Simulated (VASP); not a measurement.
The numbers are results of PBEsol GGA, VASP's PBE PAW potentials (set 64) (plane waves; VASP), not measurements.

The input files of a VASP run:

### POSCAR
```
SiC
1
    1.4995697252    -2.5973307079     0.0000000000
    1.4995697252     2.5973307079     0.0000000000
    0.0000000000     0.0000000000     4.9203017442
Si C
2 2
Direct
  0.6666670000   0.3333330000   0.4996209418
  0.3333330000   0.6666670000   0.9996209418
  0.6666670000   0.3333330000   0.8753790582
  0.3333330000   0.6666670000   0.3753790582
```

### INCAR
```
ALGO = Normal
EDIFF = 1E-6
EDIFFG = -0.02
ENCUT = 620
GGA = PS
IBRION = 2
ISIF = 3
ISMEAR = 0
LASPH = T
LCHARG = F
LREAL = F
LWAVE = F
NELM = 100
NSW = 40
PREC = Accurate
PSTRESS = 300
SIGMA = 0.05
SYSTEM = SiC
```

**KPOINTS**
```
Automatic
0
G
 8 8 5
0 0 0
```

POTCAR, in this order: Si C (PBE.64 set). Program: vasp_std.

Energy and stress use the plane-wave basis of the starting cell.

Task: Estimate the energy per atom (σ→0), volume per atom.

Result: 
energy per atom (σ→0): -7.863 eV/atom
volume per atom: 9.28 Å³/atom

OSZICAR:
```
...
DAV:   6    -0.314565419034E+02    0.15142E-04   -0.10497E-05   896   0.260E-02    0.221E-02
DAV:   7    -0.314565420431E+02   -0.13969E-06   -0.40986E-06   796   0.132E-02
   3 F= -.24504950E+02 E0= -.24504950E+02  d E =-.396552E-01
       N       E                     dE             d eps       ncg     rms          rms(c)
DAV:   1    -0.314521028808E+02    0.44390E-02   -0.17660E-04   800   0.124E-01    0.170E-02
DAV:   2    -0.314521000877E+02    0.27930E-05   -0.59835E-06   880   0.200E-02    0.861E-03
DAV:   3    -0.314520996732E+02    0.41452E-06   -0.16506E-06   432   0.959E-03
   4 F= -.24504962E+02 E0= -.24504962E+02  d E =-.396668E-01
```

The compound is SiC in the wurtzite structure, the rare 2H polytype. This run relaxes it under an external pressure of 30 GPa. F and E0 in the OSZICAR therefore include the pressure–volume term and are enthalpies of the four-atom cell, while the energy per atom leaves that term out, as the DAV lines do. Symmetry was kept, so distortions that lower it aren't found.
